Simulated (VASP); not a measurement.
# BaCd2As2 with PBEsol: from relaxation to properties

Wanted: the relaxed cell of BaCd2As2 and its properties. The steps: relaxing cell and atoms (PBEsol), second relaxation, single point with fields (PBEsol), bands along the symmetry lines (PBEsol), density of states (PBEsol), independent-particle dielectric function (PBEsol), band structure (PBEsol + SOC) and ionic relaxation at fixed cell (PBEsol), changed input. The start is a computed cell from the Materials Project.

Main program and level: VASP 6.6.1; PBEsol; plane waves and PAW (Ba_sv, Cd, As), in the first sound run; inputs show where later runs differ.

**1. The starting structure**

Before any relaxation, the start is as follows. It takes space group P-3m1 (No. 164, trigonal). The conventional cell has a = 4.560 Å, b = 4.560 Å, c = 7.756 Å, α = 90.00°, β = 90.00°, γ = 120.00°. Nearest to Ba lie 6 As at 3.34 Å. Cd has 4 As at 2.76 to 2.82 Å nearest. Nearest to As lie 4 Cd at 2.76 to 2.82 Å and 3 Ba at 3.34 Å. Farther neighbours are not listed.

As a file:

```xyz
5
Lattice="4.5605 0.0000 0.0000 -2.2802 3.9495 0.0000 0.0000 0.0000 7.7563" Properties=species:S:1:pos:R:3 pbc="T T T"
Ba    0.0000    0.0000    0.0000
Cd    2.2802    1.3165    2.8776
Cd    0.0000    2.6330    4.8787
As    2.2802    1.3165    5.7021
As    0.0000    2.6330    2.0542
```

**2. Relaxing cell and atoms (PBEsol)**

The start need not lie at this functional's minimum. ISIF = 3 frees volume, shape and positions, and EDIFFG sets the threshold on forces and stress at which the search stops. PBEsol restores the gradient expansion of exchange and is tuned for the cells of solids.

The input, INCAR:

```
SYSTEM = BaCd2As2
PREC = Accurate
ENCUT = 400
EDIFF = 1E-06
NELM = 100
ISMEAR = 1
SIGMA = 0.2
LREAL = .FALSE.
ALGO = Normal
GGA = PS
NBANDS = 28
LORBIT = 11
LWAVE = .FALSE.
LCHARG = .FALSE.
KPAR = 4
IBRION = 2
NSW = 60
ISIF = 3
EDIFFG = -0.01
```

The input, POSCAR:

```
BaCd2As2
1.0
    4.5604509202      0.0000000000      0.0000000000
   -2.2802254601      3.9494663496      0.0000000000
    0.0000000000      0.0000000000      7.7562877100
Ba Cd As
1 2 2
Direct
    0.0000000000      0.0000000000      0.0000000000
    0.6666666700      0.3333333300      0.3710035600
    0.3333333300      0.6666666700      0.6289964400
    0.6666666700      0.3333333300      0.7351622400
    0.3333333300      0.6666666700      0.2648377600
```

The input, KPOINTS:

```
Automatic mesh
0
Gamma
7 7 4
0 0 0
```

Potentials, in the order of the species: Ba_sv, Cd and As (PBE family, release 64).

Run with:

```
$ mpirun -np 4 vasp_std
```

The program printed:

```text
[banner, memory and clock lines left out]
running    4 mpi-ranks, on    1 nodes
 distrk:  each k-point on    1 cores,    4 groups
 distr:  one band on    1 cores,    1 groups

 POSCAR found type information on POSCAR BaCdAs
 POSCAR found :  3 types and       5 ions
|                                                                             |
|               ----> ADVICE to this user running VASP <----                  |
|                                                                             |
|     You enforced a specific xc type in the INCAR file but a different       |
|     [... a line on the potential file left out ...]
|     I HOPE YOU KNOW WHAT YOU ARE DOING!                                     |
|                                                                             |

 LDA part: xc-table for (Slater+PW92), standard interpolation
 POSCAR, INCAR and KPOINTS ok, starting setup
 FFT: planning ... GRIDC
 FFT: planning ... GRID_SOFT
 FFT: planning ... GRID
 WAVECAR not read
 entering main loop
       N       E                     dE             d eps       ncg     rms          rms(c)
DAV:   1     0.247714308449E+03    0.24771E+03   -0.17715E+04  1568   0.115E+03
DAV:   2    -0.355724696681E+01   -0.25127E+03   -0.24430E+03  1764   0.292E+02
DAV:   3    -0.189972160138E+02   -0.15440E+02   -0.15346E+02  1948   0.722E+01
DAV:   4    -0.193176274582E+02   -0.32041E+00   -0.31996E+00  2236   0.809E+00
DAV:   5    -0.193229939925E+02   -0.53665E-02   -0.53661E-02  1992   0.830E-01    0.724E+00
DAV:   6    -0.179037791855E+02    0.14192E+01   -0.43401E+00  1792   0.156E+01    0.610E+00
DAV:   7    -0.178588282808E+02    0.44951E-01   -0.82666E-01  1808   0.398E+00    0.337E+00
DAV:   8    -0.178517484669E+02    0.70798E-02   -0.67594E-02  1884   0.234E+00    0.470E-01
DAV:   9    -0.178499436197E+02    0.18048E-02   -0.13488E-02  1840   0.103E+00    0.111E-01
DAV:  10    -0.178500787246E+02   -0.13510E-03   -0.13319E-03  1784   0.197E-01    0.622E-02
DAV:  11    -0.178501231077E+02   -0.44383E-04   -0.18020E-04  2052   0.759E-02    0.258E-02
DAV:  12    -0.178501483968E+02   -0.25289E-04   -0.37323E-05  1708   0.324E-02    0.109E-02
DAV:  13    -0.178501491319E+02   -0.73513E-06   -0.44451E-06  1468   0.123E-02
   1 F= -.17850149E+02 E0= -.17850447E+02  d E =-.178501E+02
 curvature:   0.00 expect dE= 0.000E+00 dE for cont linesearch  0.000E+00
 trial: gam= 0.00000 g(F)=  0.872E-05 g(S)=  0.886E-01 ort = 0.000E+00 (trialstep = 0.100E+01)
 search vector abs. value=  0.886E-01
 bond charge predicted
       N       E                     dE             d eps       ncg     rms          rms(c)
DAV:   1    -0.189040674892E+02   -0.10539E+01   -0.22431E+01  1592   0.422E+01    0.664E+00
DAV:   2    -0.179809112643E+02    0.92316E+00   -0.30252E+00  1796   0.184E+01    0.206E+00
DAV:   3    -0.178957301535E+02    0.85181E-01   -0.25457E-01  1932   0.332E+00    0.163E+00
DAV:   4    -0.178822710918E+02    0.13459E-01   -0.63465E-02  2124   0.150E+00    0.229E-01
DAV:   5    -0.178815063078E+02    0.76478E-03   -0.10088E-02  1760   0.920E-01    0.259E-01
DAV:   6    -0.178817320101E+02   -0.22570E-03   -0.11225E-03  1940   0.201E-01    0.778E-02
DAV:   7    -0.178817091436E+02    0.22866E-04   -0.26985E-04  1796   0.149E-01    0.196E-02
DAV:   8    -0.178817158048E+02   -0.66612E-05   -0.23493E-05  1908   0.332E-02    0.519E-03
DAV:   9    -0.178817157454E+02    0.59348E-07   -0.87387E-07  1052   0.651E-03
   2 F= -.17881716E+02 E0= -.17881920E+02  d E =-.315666E-01
[...]
3 F= -.17885041E+02 E0= -.17885244E+02  d E =-.348921E-01
[...]
4 F= -.17886196E+02 E0= -.17886403E+02  d E =-.115512E-02
[...]
5 F= -.17886944E+02 E0= -.17887152E+02  d E =-.190323E-02
[...]
6 F= -.17887147E+02 E0= -.17887355E+02  d E =-.210566E-02
 curvature:  -1.49 expect dE=-0.408E-03 dE for cont linesearch -0.196E-07
 trial: gam= 0.18710 g(F)=  0.301E-05 g(S)=  0.270E-03 ort =-0.441E-05 (trialstep = 0.135E+01)
 search vector abs. value=  0.323E-03
 bond charge predicted
       N       E                     dE             d eps       ncg     rms          rms(c)
DAV:   1    -0.178884133946E+02   -0.12658E-02   -0.64684E-02  1600   0.159E+00    0.170E-01
DAV:   2    -0.178877229843E+02    0.69041E-03   -0.78166E-04  1828   0.256E-01    0.968E-02
DAV:   3    -0.178873725915E+02    0.35039E-03   -0.55812E-04  1764   0.182E-01    0.250E-02
DAV:   4    -0.178873769755E+02   -0.43840E-05   -0.60765E-05  1832   0.691E-02    0.167E-02
DAV:   5    -0.178873766049E+02    0.37060E-06   -0.11567E-06  1220   0.817E-03
   7 F= -.17887377E+02 E0= -.17887582E+02  d E =-.229727E-03
 trial-energy change:   -0.000230  1 .order   -0.000237   -0.000368   -0.000107
 step:   2.1011(harm=  1.9013)  dis= 0.00227  next Energy=   -17.887405 (dE=-0.258E-03)
 reached required accuracy - stopping structural energy minimisation
```

Run time: 52 s. Hardware: 4 MPI ranks of Intel Xeon 6975P-C (Granite Rapids), shared host; peak memory 1 GiB.

The logs omit lines about the potential files and the build; timing stands in the text.

From OUTCAR (step 2):

```text
ion  position               nearest neighbor table
   1  0.000  0.000  0.000-   4 3.34   5 3.34   5 3.34   4 3.34   4 3.34   5 3.34   2 3.90   3 3.90
                             3 3.90   2 3.90   3 3.90   2 3.90
   2  0.667  0.333  0.371-   5 2.76   5 2.76   5 2.76   4 2.82   3 3.31   3 3.31   3 3.31   1 3.90
                             1 3.90   1 3.90
   3  0.333  0.667  0.629-   4 2.76   4 2.76   4 2.76   5 2.82   2 3.31   2 3.31   2 3.31   1 3.90
                             1 3.90   1 3.90
   4  0.667  0.333  0.735-   3 2.76   3 2.76   3 2.76   2 2.82   1 3.34   1 3.34   1 3.34
   5  0.333  0.667  0.265-   2 2.76   2 2.76   2 2.76   3 2.82   1 3.34   1 3.34   1 3.34

  LATTYP: Found a hexagonal cell.
 ALAT       =     4.5604509202
 C/A-ratio  =     1.7007721047

 Subroutine GETGRP returns: Found 12 space group operations
 (whereof 12 operations were pure point group operations)

The static configuration has the point symmetry D_3d.

 Found     28 irreducible k-points:

   k-points           NKPTS =     28   k-points in BZ     NKDIM =     28   number of bands    NBANDS=     28

   dimension x,y,z NGX =    30 NGY =   30 NGZ =   54
   dimension x,y,z NGXF=    60 NGYF=   60 NGZF=  108

   ENCUT  =  400.0 eV  29.40 Ry    5.42 a.u.   7.44  7.44 12.65*2*pi/ulx,y,z

   NELECT =      44.0000    total number of electrons

 k-points in reciprocal lattice and weights: Automatic mesh
   0.00000000  0.00000000  0.00000000       0.005
   0.14285714  0.00000000  0.00000000       0.031
   0.28571429  0.00000000  0.00000000       0.031
   0.42857143 -0.00000000  0.00000000       0.031
   0.14285714  0.14285714  0.00000000       0.031
   0.28571429  0.14285714  0.00000000       0.061
   0.42857143  0.14285714  0.00000000       0.031
   0.28571429  0.28571429  0.00000000       0.031
   0.00000000  0.00000000  0.25000000       0.010
[...]
0.42857143  0.14285714  0.50000000       0.031
   0.28571429  0.28571429  0.50000000       0.031

 average (electrostatic) potential at core
       1 -36.7497       2 -38.8074       3 -38.8074       4 -50.9313       5 -50.9313

 E-fermi :   2.9387

 k-point     1 :       0.0000    0.0000    0.0000
  band No.  band energies     occupation
    ...
     18       1.5601      2.00000
     19       1.5601      2.00000
     20       2.6843      2.07028
     21       2.8302      1.78477
     22       2.8302      1.78477
     23       3.0427      0.23818
     24       3.2984     -0.02897
     25       4.7001     -0.00000
     26       5.4424     -0.00000
     27       5.4424     -0.00000
    ...

 k-point     2 :       0.1429    0.0000    0.0000
  band No.  band energies     occupation
    ...
     18       0.6066      2.00000
     19       1.3737      2.00000
     20       1.4540      2.00000
     21       2.4129      2.00128
     22       2.4449      2.00266
     23       3.9080     -0.00000
     24       4.1332     -0.00000
     25       5.0831     -0.00000
     26       5.8170     -0.00000
     27       6.0327     -0.00000
    ...

 k-point     3 :       0.2857    0.0000    0.0000
  band No.  band energies     occupation
    ...
     18      -0.7310      2.00000
     19       0.4218      2.00000
     20       1.1969      2.00000
     21       1.6574      2.00000
     22       1.8451      2.00000
     23       4.0191     -0.00000
     24       4.7783     -0.00000
     25       5.9564     -0.00000
     26       6.4357     -0.00000
     27       6.5002     -0.00000
    ...

  Total        0.0169733      0.0169733     -0.0444002     -0.0000000      0.0000000     -0.0000000
  in kB        0.2029008      0.2029008     -0.5307644     -0.0000000      0.0000000     -0.0000000
  external PRESSURE =      -0.0416543 kB  Pullay stress =       0.0000000 kB

  energy-cutoff  :      400.00
  volume of cell :      134.03
      direct lattice vectors                 reciprocal lattice vectors
     4.503412712  0.000000000 -0.000000000     0.222053821  0.128202833  0.000000000
    -2.251706356  3.900069813  0.000000000    -0.000000000  0.256405667  0.000000000
     0.000000000 -0.000000000  7.630968510     0.000000000  0.000000000  0.131044965

 POSITION                                       TOTAL-FORCE (eV/Angst)
 -----------------------------------------------------------------------------------
     -2.25171      3.90007      0.00000        -0.000000     -0.000000      0.000000
      2.25171      1.30002      2.82564         0.000000     -0.000000     -0.000066
     -0.00000      2.60005      4.80533        -0.000000      0.000000      0.000066
      2.25171      1.30002      5.62809        -0.000000      0.000000     -0.001014
     -0.00000      2.60005      2.00288        -0.000000     -0.000000      0.001014
 -----------------------------------------------------------------------------------
    total drift:                                0.000000      0.000000      0.000000

  FREE ENERGIE OF THE ION-ELECTRON SYSTEM (eV)
  ---------------------------------------------------
  free  energy   TOTEN  =       -17.8873766049 eV

  energy  without entropy=      -17.8879930137  energy(sigma->0) =      -17.88758207

 reached required accuracy - stopping structural energy minimisation

 total charge
# of ion       s       p       d       tot
------------------------------------------
    1        2.011   5.584   0.351   7.946
    2        0.473   0.329   9.513  10.315
    3        0.473   0.329   9.513  10.315
    4        1.224   1.546   0.016   2.786
    5        1.224   1.546   0.016   2.786
--------------------------------------------------
tot          5.404   9.334  19.410  34.147

[... 3 further parts left out ...]
```

CONTCAR:

```
BaCd2As2
   1.00000000000000
     4.5034127122202685    0.0000000000000000   -0.0000000000000000
    -2.2517063561101343    3.9000698125034128    0.0000000000000000
     0.0000000000000000   -0.0000000000000000    7.6309685095697715
  Ba              Cd              As
     1     2     2
Direct
     0.0000000000000000    1.0000000000000000    0.0000000000000000
     0.6666666699999979    0.3333333300000021    0.3702859332474210
     0.3333333300000021    0.6666666699999979    0.6297140667525791
     0.6666666699999979    0.3333333300000021    0.7375331472603970
     0.3333333300000021    0.6666666699999979    0.2624668527396029
```

The gap is read on the k-mesh alone, so it is an upper bound where the band edges lie off the mesh. The gap is under twice the smearing width, so the edge states are partly filled and the run can't tell a small gap from a semimetal. Harder data sets than Ba_sv exist (the GW ones), and pressures, volumes and forces can shift noticeably with them. The PAW data sets were made with PBE, which is usual practice but a small mismatch for other functionals. Methfessel-Paxton smearing is not meant for a cell with a gap. The run keeps the 12 symmetry operations of its start, so it cannot find a distortion of lower symmetry.

Relaxation path:

```csv
step,energy less that of the first step (eV),largest force (eV/Å),pressure (GPa),volume (Å³)
1,0.0000,0.0093,-2.01,139.70
2,-0.0316,0.1547,0.69,132.75
3,-0.0349,0.1175,0.00,134.33
4,-0.0360,0.0793,0.01,134.22
5,-0.0368,0.0345,0.02,133.92
6,-0.0370,0.0056,0.01,134.01
7,-0.0372,0.0010,0.00,134.03
```

```csv
"conventional cell, symmetrised",before,after,change
a (Å),4.560,4.503,-1.3 %
b (Å),4.560,4.503,-1.3 %
c (Å),7.756,7.631,-1.6 %
volume (Å³/atom),27.94,26.81,-4.1 %
```

The atoms that moved most (Å, as changes of fractional coordinates times the final cell):

```csv
atom,dx,dy,dz,length
As4,0.000,0.000,0.018,0.018
As5,0.000,0.000,-0.018,0.018
Cd3,0.000,0.000,0.005,0.005
Cd2,0.000,0.000,-0.005,0.005
```

The relaxed structure:

```xyz
5
Lattice="4.5034 0.0000 0.0000 -2.2517 3.9001 0.0000 0.0000 0.0000 7.6310" Properties=species:S:1:pos:R:3 pbc="T T T"
Ba    0.0000    0.0000    0.0000
Cd    2.2517    1.3000    2.8256
Cd    0.0000    2.6000    4.8053
As    2.2517    1.3000    5.6281
As    0.0000    2.6000    2.0029
```

Numbers from this step:

```
electrons                       : 44
bands                           : 28
irreducible k points            : 28
symmetry operations             : 12
free energy (TOTEN)             : -17.89 eV
energy at zero smearing         : -17.89 eV
Fermi energy                    : 2.939 eV
pressure                        : -0.004165 GPa
metallic                        : no
valence top at k                : 0, 0, 0
conduction bottom at k          : 0, 0, 0
least direct gap at k           : 0, 0, 0
SCF cycles over all ionic steps : 51
gap on the k-mesh               : 0.2125 eV
least direct gap on the k-mesh  : 0.2125 eV
```

It ends with a largest force of 0.001 eV/Å and a pressure of 0.00 GPa.

[end of part 1 of 4]

[Lines on the potential files, build, host, timing and source positions are cut from VASP's logs without a mark.]

[Logs are printed without paths, hosts, clocks, repeated set-up lines and the standing remarks that a program may print on its own settings, such as how far it seeks lower states.]

[Hosts, paths, dates, database ids (printed as entryN), source tags and the programs' standing remarks are cut or masked in the printed files.]

[A measured line is paired with the nearest computed mode of its activity, which favours agreement.]

[In band tables of VASP the shares of atoms and orbitals are scaled to a sum of 1 inside the atoms' spheres.]
